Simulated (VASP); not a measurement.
# GeSe (relaxed from the GeS structure, space group Pnma): computed properties

Method: r2SCAN meta-GGA, VASP's PBE PAW potentials (set 64) (plane waves; VASP).

```json
{
  "space_group": "Pnma (62)",
  "cell": "a = 11.1921 Å, b = 3.8187 Å, c = 4.5893 Å, α = β = γ = 90.00°",
  "volume_per_atom": "24.52 Å³/atom",
  "band gap (over mesh and band path)": "1.13 eV",
  "smallest direct gap (over mesh and band path)": "1.13 eV",
  "band_edge_character": "direct, Γ to Γ",
  "density": "5.13 g/cm³"
}
```

```cif
data_Ge4Se4
_chemical_formula_sum 'Ge4 Se4'
_space_group_name_H-M_alt 'Pnma'
_space_group_IT_number 62
_space_group_name_Hall '-P 2ac 2n'
_cell_length_a 11.19215
_cell_length_b 3.81867
_cell_length_c 4.58927
_cell_angle_alpha 90.000
_cell_angle_beta 90.000
_cell_angle_gamma 90.000
loop_
_atom_site_label
_atom_site_type_symbol
_atom_site_symmetry_multiplicity
_atom_site_Wyckoff_symbol
_atom_site_fract_x
_atom_site_fract_y
_atom_site_fract_z
_atom_site_occupancy
Ge1 Ge 4 c 0.12870 0.25000 0.11996 1
Se1 Se 4 c 0.14939 0.75000 0.49003 1
```

The structure was generated: GeSe was put into the GeS type (Pnma), which need not be its known phase. It was relaxed first. Symmetry was kept, so distortions that lower it aren't found.
